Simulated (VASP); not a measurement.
**Driving VASP from ASE on ZrPbO3**

Do ASE scripts that read ZrPbO3 from different structure formats give one answer, and do several routes find one equilibrium volume? All runs use PBEsol. Left out of this account: 1 further run (self-consistent run: a reference on another mesh). The start is a computed cell from the Materials Project.

Method: PBEsol; plane waves and PAW (Zr_sv, Pb_d, O), in VASP 6.6.1.

**1. The structure**

Symmetry: Amm2, No. 38, orthorhombic system. Conventional cell: a = 4.176 Å, b = 5.961 Å, c = 6.134 Å, α = 90.00°, β = 90.00°, γ = 90.00°. Nearest to Zr lie 6 O at 2.04 to 2.27 Å. Nearest to Pb lie 5 O at 2.36 to 2.67 Å. Nearest to O lie 2 Zr at 2.04 to 2.27 Å and 2 Pb at 2.67 Å. Nearest to O lie 2 Zr at 2.11 Å and 1 Pb at 2.36 Å. Farther neighbours and most contacts between anions are not listed.

Coordinates:

```xyz
5
Lattice="4.1764 0.0000 0.0000 0.0000 2.9807 3.0670 0.0000 -2.9807 3.0670" Properties=species:S:1:pos:R:3 pbc="T T T"
Zr    2.0882    0.0000    3.1092
Pb    0.0000    0.0000    5.7967
O     2.0882   -1.5831    1.8254
O     2.0882    1.5831    1.8254
O     0.0000    0.0000    3.4344
```

**2. Total energy, forces and stress (PBEsol, through ASE)**

A single point through ASE, with the structure read from an extended xyz file.

File run.py:

```python
import numpy as np
from ase.calculators.vasp import Vasp
from ase.io import read
from ase.dft.bandgap import bandgap

atoms = read('ZrPbO3.xyz')

calc = Vasp(
    xc='pbesol',
    pp='PBE',
    prec='Accurate',
    encut=520,
    ediff=1e-06,
    nelm=100,
    ismear=-1,
    sigma=0.05,
    lreal=False,
    algo='Normal',
    nbands=28,
    lasph=True,
    lorbit=11,
    lwave=False,
    lcharg=False,
    kpar=4,
    isif=2,
    pp_version='64',
    setups={'Zr': '_sv', 'Pb': '_d', 'O': ''},
    kpts=(6, 6, 6),
    gamma=True,
    txt='vasp.out',
)
atoms.calc = calc

print("energy (eV):", round(atoms.get_potential_energy(), 6))
print("Fermi level (eV):", round(calc.get_fermi_level(), 4))
print("forces (eV/A):")
print(np.round(atoms.get_forces(), 4))
print("stress (GPa, Voigt, tension positive):", np.round(atoms.get_stress() * 160.21766, 3))
gap, p1, p2 = bandgap(calc, direct=False)
print("gap on the mesh (eV):", round(gap, 4))
```

File ZrPbO3.xyz:

```xyz
5
Lattice="4.1763560000 0.0000000000 0.0000000000 0.0000000000 2.9806970000 3.0669830000 0.0000000000 -2.9806970000 3.0669830000" Properties=species:S:1:pos:R:3 pbc="T T T"
Zr     2.0881780000      0.0000000000      3.1092030880
Pb     0.0000000000      0.0000000000      5.7967328173
O      2.0881780000     -1.5831077906      1.8254314778
O      2.0881780000      1.5831077906      1.8254314778
O      0.0000000000      0.0000000000      3.4344443672
```

Potentials, in the order of the species: Zr_sv, Pb_d and O (PBE family, release 64).

Run with:

```
$ export ASE_VASP_COMMAND="mpirun -np 4 vasp_std"
$ python run.py
```

The program printed:

```text
energy (eV): -41.238186
Fermi level (eV): 5.8299
forces (eV/A):
[[ 0.      0.      0.0302]
 [ 0.      0.     -0.1959]
 [ 0.      0.1289  0.1008]
 [ 0.     -0.1289  0.1008]
 [ 0.      0.     -0.0358]]
stress (GPa, Voigt, tension positive): [ 6.962  6.996  6.92  -0.    -0.    -0.   ]
gap on the mesh (eV): 2.5987
```

It took 14 s on 4 MPI ranks of Intel Xeon 6975P-C (Granite Rapids), shared host; peak memory 0.96 GiB; 51 s of CPU time.

Lines that name or quote the potential files are left out of all logs, and their timing lines are given in words.

The INCAR that ASE wrote:

```
ENCUT = 520.000000
SIGMA = 0.050000
EDIFF = 1.00e-06
ALGO = Normal
GGA = PS
PREC = Accurate
ISIF = 2
ISMEAR = -1
KPAR = 4
LORBIT = 11
NBANDS = 28
NELM = 100
LASPH = .TRUE.
LCHARG = .FALSE.
LWAVE = .FALSE.
LREAL = .FALSE.
```

ASE turned this into the KPOINTS:

```
KPOINTS created by Atomic Simulation Environment
0
Gamma
6 6 6
0 0 0
```

VASP's own log, vasp.out:

```text
[banner, memory and clock lines left out]
running    4 mpi-ranks, on    1 nodes
 distrk:  each k-point on    1 cores,    4 groups
 distr:  one band on    1 cores,    1 groups

 POSCAR found type information on POSCAR ZrPbO
 POSCAR found :  3 types and       5 ions
|                                                                             |
|               ----> ADVICE to this user running VASP <----                  |
|                                                                             |
|     You enforced a specific xc type in the INCAR file but a different       |
|     [... a line on the potential file left out ...]
|     I HOPE YOU KNOW WHAT YOU ARE DOING!                                     |
|                                                                             |

 LDA part: xc-table for (Slater+PW92), standard interpolation
 POSCAR, INCAR and KPOINTS ok, starting setup
 FFT: planning ... GRIDC
 FFT: planning ... GRID_SOFT
 FFT: planning ... GRID
 WAVECAR not read
 entering main loop
       N       E                     dE             d eps       ncg     rms          rms(c)
DAV:   1     0.520523212808E+03    0.52052E+03   -0.21877E+04  2920   0.173E+03
DAV:   2     0.173012749886E+02   -0.50322E+03   -0.48048E+03  3192   0.481E+02
DAV:   3    -0.449123394024E+02   -0.62214E+02   -0.61034E+02  4088   0.173E+02
DAV:   4    -0.486996918356E+02   -0.37874E+01   -0.37800E+01  4784   0.345E+01
DAV:   5    -0.488258444586E+02   -0.12615E+00   -0.12611E+00  3928   0.521E+00    0.268E+01
DAV:   6    -0.415528976942E+02    0.72729E+01   -0.44139E+01  3868   0.435E+01    0.114E+01
DAV:   7    -0.413043977586E+02    0.24850E+00   -0.35316E+00  3676   0.126E+01    0.766E+00
DAV:   8    -0.412455174051E+02    0.58880E-01   -0.53192E-01  4100   0.608E+00    0.154E+00
DAV:   9    -0.412373745979E+02    0.81428E-02   -0.68631E-02  4356   0.195E+00    0.452E-01
DAV:  10    -0.412383260066E+02   -0.95141E-03   -0.10289E-02  3336   0.809E-01    0.485E-01
DAV:  11    -0.412381673632E+02    0.15864E-03   -0.21718E-03  3936   0.395E-01    0.384E-02
DAV:  12    -0.412381785395E+02   -0.11176E-04   -0.12484E-04  4072   0.121E-01    0.207E-02
DAV:  13    -0.412381853367E+02   -0.67972E-05   -0.31703E-05  3676   0.488E-02    0.226E-02
DAV:  14    -0.412381857136E+02   -0.37689E-06   -0.92950E-06  3188   0.251E-02
   1 F= -.41238186E+02 E0= -.41238186E+02  d E =-.791676E-11
```

OUTCAR, selected parts (step 2):

```text
ion  position               nearest neighbor table
   1  0.500  0.507  0.507-   3 2.04   4 2.04   5 2.11   5 2.11   3 2.27   4 2.27   2 3.40   2 3.40
                             2 3.66   2 3.66   2 3.66   2 3.66
   2  0.000  0.945  0.945-   5 2.36   4 2.67   3 2.67   3 2.67   4 2.67   1 3.40   1 3.40   1 3.66
                             1 3.66   1 3.66   1 3.66
   3  0.500  0.032  0.563-   1 2.04   1 2.27   2 2.67   2 2.67
   4  0.500  0.563  0.032-   1 2.04   1 2.27   2 2.67   2 2.67
   5  0.000  0.560  0.560-   1 2.11   1 2.11   2 2.36

  LATTYP: Found a base centered orthorhombic cell.
 ALAT       =     5.9613940000
 B/A-ratio  =     1.0289482628
 C/A-ratio  =     0.7005670150

 Subroutine GETGRP returns: Found  4 space group operations
 (whereof  4 operations were pure point group operations)

The static configuration has the point symmetry C_2v.

 Found     52 irreducible k-points:

   k-points           NKPTS =     52   k-points in BZ     NKDIM =     52   number of bands    NBANDS=     28

   dimension x,y,z NGX =    32 NGY =   32 NGZ =   32
   dimension x,y,z NGXF=    64 NGYF=   64 NGZF=   64

   ENCUT  =  520.0 eV  38.22 Ry    6.18 a.u.   7.77  7.95  7.95*2*pi/ulx,y,z

   NELECT =      44.0000    total number of electrons

 k-points in reciprocal lattice and weights: KPOINTS created by Atomic Simulation Env
   0.00000000  0.00000000  0.00000000       0.005
   0.16666667  0.00000000  0.00000000       0.009
   0.33333333  0.00000000  0.00000000       0.009
   0.50000000  0.00000000  0.00000000       0.005
   0.00000000  0.16666667  0.00000000       0.019
   0.16666667  0.16666667  0.00000000       0.037
   0.33333333  0.16666667  0.00000000       0.037
   0.50000000  0.16666667  0.00000000       0.019
   0.00000000  0.33333333  0.00000000       0.019
[...]
0.33333333  0.50000000  0.50000000       0.009
   0.50000000  0.50000000  0.50000000       0.005

 average (electrostatic) potential at core
       1 -77.4476       2 -90.8963       3 -68.5779       4 -68.5779       5 -68.9273

 E-fermi :   5.8299

 k-point     1 :       0.0000    0.0000    0.0000
  band No.  band energies     occupation
    ...
     18       3.4775      2.00000
     19       3.5782      2.00000
     20       3.6080      2.00000
     21       3.6125      2.00000
     22       4.0584      2.00000
     23       8.1606      0.00000
     24       8.6776      0.00000
     25       8.8498      0.00000
     26       9.8843      0.00000
     27      10.9532      0.00000
    ...

 k-point     2 :       0.1667    0.0000    0.0000
  band No.  band energies     occupation
    ...
     18       3.3590      2.00000
     19       3.4406      2.00000
     20       3.4709      2.00000
     21       3.8084      2.00000
     22       4.0213      2.00000
     23       8.5680      0.00000
     24       8.6053      0.00000
     25       8.9017      0.00000
     26      10.1307      0.00000
     27      10.2504      0.00000
    ...

 k-point     3 :       0.3333    0.0000    0.0000
  band No.  band energies     occupation
    ...
     18       3.1935      2.00000
     19       3.2327      2.00000
     20       3.4408      2.00000
     21       4.0206      2.00000
     22       4.2837      2.00000
     23       8.5519      0.00000
     24       8.9736      0.00000
     25       9.1986      0.00000
     26       9.3593      0.00000
     27      10.6833      0.00000
    ...

  Total       -3.3179346     -3.3343657     -3.2977845      0.0000000      0.0000000      0.0000000
  in kB      -69.6180252    -69.9627880    -69.1952276      0.0000000      0.0000000      0.0000000
  external PRESSURE =     -69.5920136 kB  Pullay stress =       0.0000000 kB

  energy-cutoff  :      520.00
  volume of cell :       76.36
      direct lattice vectors                 reciprocal lattice vectors
     4.176356000  0.000000000  0.000000000     0.239443189  0.000000000  0.000000000
     0.000000000  2.980697000  3.066983000     0.000000000  0.167746000  0.163026662
     0.000000000 -2.980697000  3.066983000     0.000000000 -0.167746000  0.163026662

 POSITION                                       TOTAL-FORCE (eV/Angst)
 -----------------------------------------------------------------------------------
      2.08818      0.00000      3.10920         0.000000      0.000000      0.030193
      0.00000      0.00000      5.79673         0.000000      0.000000     -0.195908
      2.08818     -1.58311      1.82543         0.000000      0.128923      0.100759
      2.08818      1.58311      1.82543         0.000000     -0.128923      0.100759
      0.00000      0.00000      3.43444         0.000000      0.000000     -0.035803
 -----------------------------------------------------------------------------------
    total drift:                                0.000000     -0.000001     -0.000047

  FREE ENERGIE OF THE ION-ELECTRON SYSTEM (eV)
  ---------------------------------------------------
  free  energy   TOTEN  =       -41.2381857136 eV

  energy  without entropy=      -41.2381857135  energy(sigma->0) =      -41.23818571

 total charge
# of ion       s       p       d       tot
------------------------------------------
    1        2.190   6.060   1.400   9.650
    2        1.479   0.412   9.858  11.749
    3        1.563   3.414   0.000   4.977
    4        1.563   3.414   0.000   4.977
    5        1.563   3.440   0.000   5.004
--------------------------------------------------
tot          8.359  16.740  11.258  36.357

[... 3 further parts left out ...]
```

The gap is read on the k-mesh alone, so it is an upper bound where the band edges lie off the mesh. The PAW data sets were made with PBE, which is usual practice but a small mismatch for other functionals. At this level the cell is under a tension of 7.0 GPa, so at these settings it is away from equilibrium.

Numbers from this step:

| Quantity | Value |
| --- | --- |
| SCF cycles | 14 |
| electrons | 44 |
| bands | 28 |
| irreducible k-points | 52 |
| symmetry operations | 4 |
| free energy (TOTEN) | -41.24 eV |
| Fermi energy | 5.830 eV |
| pressure | -6.959 GPa |
| metallic | no |
| valence top at k | 0.5, 0, 0 |
| conduction bottom at k | 0, 0.5, 0 |
| least direct gap at k | 0, 0.5, 0 |
| gap on the k-mesh | 2.599 eV |
| least direct gap on the k-mesh | 2.861 eV |

Force by atom:

```csv
atom,x (eV/Å),y (eV/Å),z (eV/Å),size
Zr1,0.000,0.000,0.030,0.030
Pb2,0.000,0.000,-0.196,0.196
O3,0.000,0.129,0.101,0.164
O4,0.000,-0.129,0.101,0.164
O5,0.000,0.000,-0.036,0.036
```

The pressure is -6.96 GPa and the largest force 0.196 eV/Å, so the cell is not at a minimum at these settings.

[end of part 1 of 4]

[Lines on the potential files, build, host, timing and source positions are cut from VASP's logs without a mark.]

[Logs are printed without paths, hosts, clocks, repeated set-up lines and the standing remarks that a program may print on its own settings, such as how far it seeks lower states.]

[Hosts, paths, dates, database ids (printed as entryN), source tags and the programs' standing remarks are cut or masked in the printed files.]

[A measured line is paired with the nearest computed mode of its activity, which favours agreement.]

[In band tables of VASP the shares of atoms and orbitals are scaled to a sum of 1 inside the atoms' spheres.]
